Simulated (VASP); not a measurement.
Calculation: r2SCAN meta-GGA, VASP's PBE PAW potentials (set 64) (plane waves; VASP).

Input for VASP

KPOINTS:
```
Automatic mesh
0
Gamma
7 7 7
0 0 0
```

**POSCAR**
```
Sb
1
    4.0362718445    -2.1770597155     0.0127246453
    4.0362718445     2.1770597155     0.0127246453
    2.8507370433    -0.0000000000     3.5922886675
Sb
2
Direct
  0.2317882386   0.2317882386   0.2317882386
  0.7682117614   0.7682117614   0.7682117614
```

### INCAR
```
SYSTEM = Sb
PREC = Accurate; ENCUT = 400; LREAL = F
LASPH = T
EDIFF = 1E-8; NELM = 100; ALGO = Normal
LMAXMIX = 4; LMIXTAU = T
ISMEAR = 0; SIGMA = 0.05
METAGGA = R2SCAN
IBRION = 1; NSW = 30; ISIF = 2
EDIFFG = -0.001
LWAVE = F; LCHARG = F
```

POTCAR, in this order: Sb (PBE.64 set). Program: vasp_std.

What VASP printed:

### OSZICAR
```
       N       E                     dE             d eps       ncg     rms          rms(c)
DAV:   1    -0.103920751582E+02   -0.10392E+02   -0.32551E+03   792   0.728E+02
DAV:   2    -0.512596049761E+02   -0.40868E+02   -0.40023E+02  1016   0.117E+02
DAV:   3    -0.526624665225E+02   -0.14029E+01   -0.14004E+01   988   0.270E+01
DAV:   4    -0.526735704085E+02   -0.11104E-01   -0.11101E-01   898   0.275E+00
DAV:   5    -0.526736690099E+02   -0.98601E-04   -0.98599E-04   927   0.281E-01    0.252E+00
DAV:   6    -0.513752315112E+02    0.12984E+01   -0.22527E-01   795   0.384E+00    0.186E+00
DAV:   7    -0.514357161448E+02   -0.60485E-01   -0.47554E-02   814   0.277E+00    0.825E-01
DAV:   8    -0.513795875308E+02    0.56129E-01   -0.81403E-02   802   0.286E+00    0.231E-01
DAV:   9    -0.514063659967E+02   -0.26778E-01   -0.11299E-02   797   0.102E+00    0.998E-02
DAV:  10    -0.514060079325E+02    0.35806E-03   -0.19505E-04   900   0.129E-01    0.612E-02
DAV:  11    -0.514088316369E+02   -0.28237E-02   -0.45404E-03   826   0.658E-01    0.128E-02
DAV:  12    -0.514092667802E+02   -0.43514E-03   -0.21093E-04   813   0.141E-01    0.179E-02
DAV:  13    -0.514092712439E+02   -0.44637E-05   -0.23414E-06  1023   0.144E-02    0.170E-02
DAV:  14    -0.514093187690E+02   -0.47525E-04   -0.29131E-05   828   0.480E-02    0.469E-03
DAV:  15    -0.514093288129E+02   -0.10044E-04   -0.14503E-05   891   0.320E-02    0.151E-03
DAV:  16    -0.514093287790E+02    0.33907E-07   -0.29354E-07   834   0.472E-03    0.138E-03
DAV:  17    -0.514093285789E+02    0.20008E-06   -0.12374E-07   794   0.371E-03    0.538E-04
DAV:  18    -0.514093286761E+02   -0.97107E-07   -0.10424E-07   792   0.356E-03    0.666E-04
DAV:  19    -0.514093287130E+02   -0.36901E-07   -0.63332E-09   417   0.836E-04    0.432E-04
DAV:  20    -0.514093287073E+02    0.56486E-08   -0.55181E-10   397   0.199E-04
   1 F= -.51409329E+02 E0= -.51409329E+02  d E =-.514093E+02
       N       E                     dE             d eps       ncg     rms          rms(c)
DAV:   1    -0.514093317328E+02   -0.30198E-05   -0.84914E-05   850   0.602E-02    0.264E-03
DAV:   2    -0.514093319578E+02   -0.22503E-06   -0.26264E-06   879   0.145E-02    0.704E-04
DAV:   3    -0.514093317908E+02    0.16704E-06   -0.52197E-08   951   0.190E-03    0.367E-04
DAV:   4    -0.514093316847E+02    0.10603E-06   -0.86246E-09   459   0.845E-04    0.116E-04
DAV:   5    -0.514093316633E+02    0.21414E-07   -0.67902E-09   397   0.816E-04    0.775E-05
DAV:   6    -0.514093316748E+02   -0.11443E-07   -0.14699E-09   396   0.396E-04    0.396E-05
DAV:   7    -0.514093316755E+02   -0.75607E-09   -0.18445E-10   396   0.135E-04
   2 F= -.51409332E+02 E0= -.51409332E+02  d E =-.296821E-05
       N       E                     dE             d eps       ncg     rms          rms(c)
DAV:   1    -0.514093321455E+02   -0.47071E-06   -0.62117E-05   850   0.515E-02    0.231E-03
DAV:   2    -0.514093322840E+02   -0.13852E-06   -0.19068E-06   879   0.124E-02    0.615E-04
DAV:   3    -0.514093321461E+02    0.13793E-06   -0.37872E-08   932   0.160E-03    0.321E-04
DAV:   4    -0.514093320580E+02    0.88033E-07   -0.66306E-09   429   0.736E-04    0.996E-05
DAV:   5    -0.514093320438E+02    0.14228E-07   -0.53079E-09   396   0.671E-04    0.594E-05
DAV:   6    -0.514093320504E+02   -0.66320E-08   -0.10834E-09   396   0.325E-04
   3 F= -.51409332E+02 E0= -.51409332E+02  d E =-.374914E-06
```

**OUTCAR**
```
------------------------ aborting loop because EDIFF is reached ----------------------------------------
  FORCE on cell =-STRESS in cart. coord.  units (eV):
  Direction    XX          YY          ZZ          XY          YZ          ZX
  --------------------------------------------------------------------------------------
  Total       -0.0164967     -0.0170267     -0.0169685      0.0000000      0.0000000      0.0001755
  in kB       -0.4197056     -0.4331878     -0.4317091      0.0000000      0.0000000      0.0044653
  external PRESSURE =      -0.4282008 kB  Pullay stress =       0.0000000 kB
  volume of cell :       62.97
      direct lattice vectors                 reciprocal lattice vectors
     4.036271844 -2.177059715  0.012724645     0.124187382 -0.229667563 -0.098551537
     4.036271844  2.177059715  0.012724645     0.124187382  0.229667563 -0.098551537
     2.850737043  0.000000000  3.592288668    -0.000879796  0.000000000  0.279072246
 POSITION                                       TOTAL-FORCE (eV/Angst)
 -----------------------------------------------------------------------------------
      2.53250      0.00000      0.83875        -0.000012      0.000000     -0.000004
      8.39078      0.00000      2.77898         0.000012      0.000000      0.000004
 -----------------------------------------------------------------------------------
    total drift:                                0.000000      0.000000      0.000000
  FREE ENERGIE OF THE ION-ELECTRON SYSTEM (eV)
  ---------------------------------------------------
  free  energy   TOTEN  =       -51.4093320504 eV

  energy  without entropy=      -51.4093319894  energy(sigma->0) =      -51.40933202

 reached required accuracy - stopping structural energy minimisation
```
(Selected blocks of OUTCAR.)

**CONTCAR**
```
Sb
   1.00000000000000
     4.0362718444999999   -2.1770597155000000    0.0127246453000000
     4.0362718444999999    2.1770597155000000    0.0127246453000000
     2.8507370433000001    0.0000000000000000    3.5922886675000001
  Sb
     2
Direct
     0.2318446299592929    0.2318446299592929    0.2318446299592929
     0.7681553700407071    0.7681553700407071    0.7681553700407071
```

### OUTCAR
```
 val. band max:        6.5989216980   @ k =   0.4286   0.2857   0.2857

 cond. band min:       6.9102152516   @ k =   0.4286   0.0000   0.0000


 Fermi energy:         6.7545702684

 k-point     1 :       0.0000    0.0000    0.0000
  band No.  band energies     occupation
      1      -6.3203      2.00000
      2       1.7174      2.00000
      3       4.5631      2.00000
      4       4.7953      2.00000
      5       4.7953      2.00000
      6       8.7049      0.00000
      7       9.4134      0.00000
      8       9.4134      0.00000
      9      12.2659      0.00000

 k-point     2 :       0.1429    0.0000    0.0000
  band No.  band energies     occupation
      1      -6.0920      2.00000
      2       0.7981      2.00000
      3       4.5892      2.00000
      4       4.7311      2.00000
      5       5.1474      2.00000
      6       8.6064      0.00000
      7       8.9368      0.00000
      8       8.9728      0.00000
      9      11.6595      0.00000

 k-point     3 :       0.2857    0.0000    0.0000
  band No.  band energies     occupation
      1      -5.4175      2.00000
      2      -0.9428      2.00000
      3       4.5897      2.00000
      4       4.6203      2.00000
      5       5.6988      2.00000
      6       7.7838      0.00000
      7       8.0005      0.00000
      8       8.0994      0.00000
      9      12.2974      0.00000

 k-point     4 :       0.4286    0.0000    0.0000
  band No.  band energies     occupation
      1      -4.3650      2.00000
      2      -2.6429      2.00000
      3       4.5634      2.00000
      4       4.6748      2.00000
      5       6.1988      2.00000
      6       6.9102      0.00001
      7       7.2311      0.00000
      8       7.5073      0.00000
      9      13.8657      0.00000

 k-point     5 :       0.1429    0.1429    0.0000
  band No.  band energies     occupation
      1      -6.0343      2.00000
      2       0.7232      2.00000
      3       4.0686      2.00000
...
```

Unless said otherwise, spin-orbit coupling is left out, though it shifts the bands of the heavy elements here.

The crystal is antimony in the A7 structure, which is a semimetal. The band edges printed above are only those on the 7×7×7 mesh, which misses the zone-boundary points near which the electron and hole pockets lie, so the apparent gap between them isn't a real band gap. This run relaxes the ions in a fixed cell. Symmetry was kept, so distortions that lower it aren't found. The start is the result of an earlier pass.
